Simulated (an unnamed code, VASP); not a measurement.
# HfTeS in two plane-wave programs, part 2 of 2

One calculation is typed for both programs; each brings its own data sets. How far apart do they land? The cell is taken from a series of runs on this material, whose earlier steps may have relaxed, scaled, displaced or heated it; both programs get it as it stands.

VASP 6.6.1 and the unnamed code.

So far: Starting point; VASP: zone-centre phonons, PBEsol.

### Step 3. The unnamed code: zone-centre phonons, PBEsol

Level of this step: the unnamed code beside VASP: Kohn-Sham DFT, plane waves, PBEsol (unnamed code).

The unnamed code runs on its PAW soft_1 files.

The same cell, functional, mesh and smearing now go to the unnamed code, which takes its cutoff from its data sets.

The input, input.yaml:

```yaml
crystal:
  lattice:
    - [3.7343976054, 0.0, 0.0]
    - [-1.8671988027, 3.3957873536, 0.0]
    - [0.0, 0.0, 30.0]
  atoms:
    - { symbol: Hf, position: [0.0004969221, 0.0009938443, 0.3390654702] }
    - { symbol: S, position: [0.3292796583, 0.6585593166, 0.3806550738] }
    - { symbol: Te, position: [0.6702234195, 0.340446839, 0.2769461228] }
  periodic: [true, true, false]
kpoints:
  mp_grid: { grid: [15, 15, 1] }
hamiltonian:
  xc: pbesol
  pseudopotentials: { kind: paw, paw: { folder: soft_1 }, xc_functional: pbe }
scf:
  occupations: { method: methfessel_paxton, width: 0.2 }
output:
  eigenvalues: true
phonons:
  method: dfpt
```

Launch:

```console
$ dft run input.yaml --threads 8 --pin off --max-ram 16384MiB --backend cpu --events-out ev --progress --plain --runs-dir out
```

Numbers of over 12 decimals in the logs are rounded to 6 here.

Output:

```text
zone centre: on kpoints.mp_grid the ground state, and the responses unless they are solved on pairs of k-points, stand on 64 of the mesh's 225 k-points, reduced under 2 symmetry operations, with k and −k counted as one. Each operation leaves every solved displacement unchanged or reverses it
Engine: dft, aarch64-unknown-linux-gnu
Pseudopotentials: kind: paw
Pseudopotential: Hf, paw, valence charge 26, recommended cutoff 420 eV (normal), soft_1/Hf.paw
Pseudopotential: S, paw, valence charge 6, recommended cutoff 420 eV (normal), soft_1/S.paw
Pseudopotential: Te, paw, valence charge 16, recommended cutoff 420 eV (normal), soft_1/Te.paw
Functional definition: PBEsol
  exchange = pbesol_x
  correlation = pbesol_c
Crystal: 3 atoms, lattice volume = 380.437 Å³
Basis set: ecut = 420 eV, 7481 PW (Γ), exchange–correlation on 54×54×432 points (8 copies of the dense FFT grid, shifted against one another)
Bands: 29, of which v1, the nominal top of the filled ones, is band 24 counted from 1 (23 counted from 0)
Symmetry: 2 space group operations
k-points: 64 of 225 (time reversal used)
Non-local potential: Hf, projectors of the file, l = 0: 3, l = 1: 2, l = 2: 2, l = 3: 3
Non-local potential: S, projectors of the file, l = 0: 2, l = 1: 2, l = 2: 1
Non-local potential: Te, projectors of the file, l = 0: 2, l = 1: 2, l = 2: 2, l = 3: 1
PAW form: soft (Blöchl's): semilocal exchange-correlation on the pseudo side does not see the compensation charge
PAW frozen core: Hf, regenerated for the run's functional, and the local potential with it (the file was generated under x = pbe(κ = 0.804, μ = 0.219515), c = pbe(β = 0.066725))
PAW frozen core: S, regenerated for the run's functional, and the local potential with it (the file was generated under x = pbe(κ = 0.804, μ = 0.219515), c = pbe(β = 0.066725))
PAW frozen core: Te, regenerated for the run's functional, and the local potential with it (the file was generated under x = pbe(κ = 0.804, μ = 0.219515), c = pbe(β = 0.066725))
PAW one-centre angular grid: Hf, 590 points (default); XC on 64 Gauss nodes
PAW one-centre angular grid: S, 110 points (default); XC on 64 Gauss nodes
PAW one-centre angular grid: Te, 590 points (default); XC on 64 Gauss nodes
Initial density: superposition of atomic densities (neutral atoms: chi_scale 0, normalization atom)
Initial wavefunctions: pseudopotential atomic-orbital guess
Functional: x = pbesol(κ = 0.804, μ = 0.123457), c = pbesol(β = 0.046)
SCF iter   1: F=—  HF=-23389.325053 eV  |F-HF|=—  |Δ(HF+E_count)|=         —  Δρ=1.80e-2  dr2=1.96e0  ethr=3.10e-3  ⟨swp⟩=12.9  Hψ=12394  notcnv=0
preconditioner: auto → LDOS  [insulator: Δε(μ)=0.231 eV  Ē_g=11.304 eV  σ=0.200 eV  W_gap=0.77  n_scr=40 (ndim 8)  ℏωp=10.4 eV  f_vac=0.764  D(μ)=0.14/eV (n_scr^D=2)  ε∞_Penn≈1.9  β→1.0]
SCF iter   2: F=—  HF=-23389.871730 eV  |F-HF|=—  |Δ(HF+E_count)|=   5.47e-1  S|Δr|=    0.00e0  Δρ=2.40e-2  dr2=4.48e0  ethr=3.10e-3  ⟨swp⟩=4.1  Hψ=5349  notcnv=0  defer=6  recentre
SCF iter   3: F=—  HF=-23388.807655 eV  |F-HF|=—  |Δ(HF+E_count)|=    1.06e0  S|Δr|=    0.00e0  Δρ=5.75e-3  dr2=3.74e-1  ethr=3.10e-3  ⟨swp⟩=4.5  Hψ=4979  notcnv=0  defer=6
SCF iter   4: F=—  HF=-23388.766609 eV  |F-HF|=—  |Δ(HF+E_count)|=   4.10e-2  S|Δr|=    0.00e0  Δρ=2.16e-3  dr2=1.07e-1  ethr=7.79e-4  ⟨swp⟩=2.4  Hψ=3978  notcnv=0  defer=6
SCF iter   5: F=—  HF=-23388.754393 eV  |F-HF|=—  |Δ(HF+E_count)|=   1.22e-2  S|Δr|=    0.00e0  Δρ=8.17e-4  dr2=2.45e-3  ethr=2.22e-4  ⟨swp⟩=2.9  Hψ=2774  notcnv=0  defer=4
SCF iter   6: F=—  HF=-23388.753754 eV  |F-HF|=—  |Δ(HF+E_count)|=   6.40e-4  S|Δr|=    0.00e0  Δρ=2.60e-4  dr2=1.29e-4  ethr=5.10e-6  ⟨swp⟩=3.5  Hψ=4496  notcnv=0  defer=4
SCF iter   7: F=—  HF=-23388.753798 eV  |F-HF|=—  |Δ(HF+E_count)|=   4.39e-5  S|Δr|=    0.00e0  Δρ=5.63e-5  dr2=1.44e-5  ethr=2.68e-7  ⟨swp⟩=3.0  Hψ=3891  notcnv=0  defer=4
SCF iter   8: F=—  HF=-23388.753811 eV  |F-HF|=—  |Δ(HF+E_count)|=   1.36e-5  S|Δr|=    0.00e0  Δρ=1.93e-5  dr2=9.80e-7  ethr=3.00e-8  ⟨swp⟩=3.0  Hψ=3728  notcnv=0  defer=4
SCF iter   9: F=—  HF=-23388.753893 eV  |F-HF|=—  |Δ(HF+E_count)|=   8.14e-5  S|Δr|=    0.00e0  Δρ=7.33e-6  dr2=2.58e-7  ethr=2.04e-9  ⟨swp⟩=3.5  Hψ=4241  notcnv=0  defer=4
SCF iter  10: F=—  HF=-23388.753893 eV  |F-HF|=—  |Δ(HF+E_count)|=   2.36e-7  S|Δr|=    0.00e0  Δρ=2.72e-6  dr2=2.65e-8  ethr=5.39e-10  ⟨swp⟩=2.9  Hψ=3689  notcnv=0  defer=4
SCF iter  11: F=—  HF=-23388.753893 eV  |F-HF|=—  |Δ(HF+E_count)|=   8.34e-8  S|Δr|=    0.00e0  Δρ=7.34e-7  dr2=1.47e-9  ethr=5.52e-11  ⟨swp⟩=2.9  Hψ=3965  notcnv=0  defer=4
SCF iter  12: F=—  HF=-23388.753893 eV  |F-HF|=—  |Δ(HF+E_count)|=   1.64e-8  S|Δr|=    0.00e0  Δρ=2.22e-7  dr2=3.15e-10  ethr=3.05e-12  ⟨swp⟩=3.8  Hψ=4808  notcnv=0  defer=4
SCF iter  13: F=—  HF=-23388.753893 eV  |F-HF|=—  |Δ(HF+E_count)|=   2.44e-9  S|Δr|=    0.00e0  Δρ=7.01e-8  dr2=2.04e-11  ethr=1.00e-12  ⟨swp⟩=2.7  Hψ=2738  notcnv=0  defer=4
SCF iter  14: F=—  HF=-23388.753893 eV  |F-HF|=—  |Δ(HF+E_count)|=  7.28e-10  S|Δr|=    0.00e0  Δρ=3.54e-8  dr2=1.11e-11  ethr=1.00e-12  ⟨swp⟩=14.0  Hψ=14552  notcnv=0
SCF iter  15: F=-23388.753893 eV  HF=-23388.753893 eV  |F-HF|=9.82e-11  |Δ(HF+E_count)|=  1.06e-10  S|Δr|=    0.00e0  Δρ=1.32e-8  dr2=5.08e-13  ethr=1.00e-12  ⟨swp⟩=8.0  Hψ=10127  notcnv=0
SCF 1 converged in 15 iterations: F = -23388.753893 eV  dr2 = 5.08e-13
  greatest PAW one-centre occupation: 0.998 electrons in one spin orbital (limit 2), on the Hf atom at site 0 (counted from 0), in its partial waves of l = 3
DFPT response loops at Γ: preconditioner auto → none (partly filled bands, converged f_vac=0.772); β = 0.50; Broyden in place of MSR1
SCF converged after 15 iterations
Stability not checked: this state was not tested for a lower state beside it, because cold or Methfessel-Paxton smearing, or corrected tetrahedra, fill the levels in a way that the test cannot read (fill_not_monotonic; see scf.lower_state_search)
Free energy (F): -23388.753893 eV
Harris-Foulkes:  -23388.753893 eV  (|F-HF|=9.82e-11)
Internal energy: -23388.756459 eV  (E = F + TS)
E sigma→0 (E₀):  -23388.754534 eV
Entropy (-TS):   0.002566 eV (0.855 meV/atom)
Fermi energy:    -4.703566 eV
--- Per-component energies (eV) ---
  E_band       = -1178.114196
  E_kinetic    = 683.426047
  E_local      = -110185.987361  (includes V_loc(G=0)·N_el)
  E_nonlocal   = 170.534067
  E_hartree    = 54530.038454
  E_xc         = -472.710626
  E_vxc        = -437.249731  (∫ρ·V_xc dr)
  E_paw        = -12763.001511  (= ΣΔE_a)
  E_vpaw       = -468.914358  (= ΣTr[D̂ρ^β])
  E_aug_tail   = 0.000176  (compensation charges beyond the density's cutoff)
  E_ewald      = 44647.256478
  E_core_change = 1.687817  (= ΣΔE_core)
  E_smearing   = 0.002566  (= −TS)
  E_closure    = -0.000000  (closes the sum)
  Σ components = -23388.753893   (vs F -23388.753893, Δ=0.00e0)
--- Band table (eV; the first three rows and the last of 64) ---
  k-point 0: bands = [... 20 lower, -8.4893, -6.7439, -4.8540, -4.4934, -4.2672, -3.8861, -3.2499, -1.4957, ... 1 higher]
  k-point 1: bands = [... 20 lower, -8.4709, -6.6620, -5.3876, -4.7291, -4.1198, -3.6306, -3.0798, -1.4113, ... 1 higher]
  k-point 2: bands = [... 20 lower, -8.4214, -6.5595, -6.1836, -5.0803, -4.1534, -3.2327, -2.8050, -1.4751, ... 1 higher]
  k-point 63: bands = [... 20 lower, -8.6977, -7.9582, -7.1540, -6.6974, -3.9263, -3.0025, -2.1152, -1.2863, ... 1 higher]
--- Phonons (Γ-DFPT): 9 representative perturbations + reference, on 64 of 225 k-points (Σ response iterations 40) ---
  k mesh reduced under 2 symmetry operations, with k and −k counted as one. Each operation leaves every solved displacement unchanged or reverses it
  ASR residual: 7.590e-5 → 0.000e0 eV/Å²; symmetrization residual: 2.950e-5 eV/Å²
  ASR residual per site (eV/Å²): 4.75e-5 3.80e-5 7.59e-5
  Γ frequencies (cm⁻¹): 0.00 0.00 0.00 88.98 89.30 175.74 219.35 225.14 276.82
  non-analytic LO–TO correction: not included (Born effective charges unavailable; polar crystals: no LO–TO splitting at Γ)
```

It took 2.5 min on 8 threads of Arm Neoverse V1, shared host; peak memory 2.7 GiB.

The column dr2 measures how far the density is from self-consistency, as an energy; F and HF (Harris–Foulkes) agree once it is small.

### Step 4. Side by side

Known differences besides the potentials themselves: the unnamed code cuts the interaction across the vacuum, VASP repeats the sheet without a dipole correction; the data sets hold 48 valence electrons in the unnamed code (on its PAW soft_1 files) and 22 in VASP; the cutoff is 420 eV in the unnamed code and 500 eV in VASP; the unnamed code makes its cores anew for this functional, VASP keeps those of its PBE data sets. Total energies have different zeros and are not compared.

Both answers:

```tsv
quantity	unnamed code	VASP	difference
optical mode 1 (cm⁻¹)	89.0	88.5	+0.58 %
optical mode 2 (cm⁻¹)	89.3	88.8	+0.52 %
optical mode 3 (cm⁻¹)	175.7	175.8	-0.04 %
optical mode 4 (cm⁻¹)	219.3	218.5	+0.38 %
optical mode 5 (cm⁻¹)	225.1	224.3	+0.38 %
optical mode 6 (cm⁻¹)	276.8	277.2	-0.13 %
```

Modes are paired by rising frequency, not by their patterns, so a pair may set unlike modes beside each other; they are those without the splitting of longitudinal modes. Where the cell holds vacuum, a pressure given here is an average over it and none of the material.

### Step 5. Outcome

| Quantity | Value |
| --- | --- |
| r.m.s. difference of the optical zone-centre modes, each program's sorted by frequency (zone-centre phonons, PBEsol) | 0.58 cm⁻¹ |
| difference in optical mode 1 (zone-centre phonons, PBEsol) | +0.6 % |

**Reading.** The r.m.s. difference of the optical zone-centre modes, each program's sorted by frequency is 0.58 cm⁻¹ (zone-centre phonons, PBEsol). The data sets hold unlike numbers of valence electrons (48 in the unnamed code and 22 in VASP), so part of the differences may come from the potentials. Among the rows given in per cent, the largest difference of the zone-centre phonons, PBEsol pair is in optical mode 1, +0.6 %. Such differences can come from data sets, numerical settings and the points named under the comparisons, not from the functional's error against experiment.

[Lines on the potential files, build, host, timing and source positions are cut from VASP's logs without a mark.]

[Logs are printed without paths, hosts, clocks, repeated set-up lines and the standing remarks that a program may print on its own settings, such as how far it seeks lower states.]

[Hosts, paths, dates, database ids (printed as entryN), source tags and the programs' standing remarks are cut or masked in the printed files.]

[VASP runs that did not converge can be left out without a line of their own.]
